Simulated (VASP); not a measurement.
**BaSi2 (space group P-3m1): computed properties**

These are r2SCAN meta-GGA, VASP's PBE PAW potentials (set 64) (plane waves; VASP) values and carry that method's errors.

| Item | Value |
|---|---|
| space group | P-3m1 (164) |
| cell | a = 4.0637 Å, b = 4.0637 Å, c = 5.4109 Å, α = 90.00°, β = 90.00°, γ = 120.00° |
| volume per atom | 25.79 Å³/atom |
| band gap (over mesh and band path) | none (metal, semimetal or under 0.01 eV) |
| density | 4.15 g/cm³ |

BaSi2 has the trigonal space group P-3m1 (No. 164), Pearson symbol hP3. Cell: a = b = 4.064 Å, c = 5.411 Å, α = β = 90.00°, γ = 120.00°. Ba on 1a is surrounded by 6 Si at 3.325 Å and 6 Si at 3.852 Å. Si on 2d sees 3 Si at 2.448 Å and 3 Ba at 3.325 Å and 3 Ba at 3.852 Å. (Neighbours: up to the widest gap in distance over summed covalent radii, below 1.35, at either atom; cation-cation and far metal-metal contacts left out.)

Unless said otherwise, spin-orbit coupling is left out, though it shifts the bands of the heavy elements here.

The structure comes from a computed database's BaSi2 entry (P-3m1); how it stands against other phases isn't given here. It was relaxed first. Symmetry was kept, so distortions that lower it aren't found.
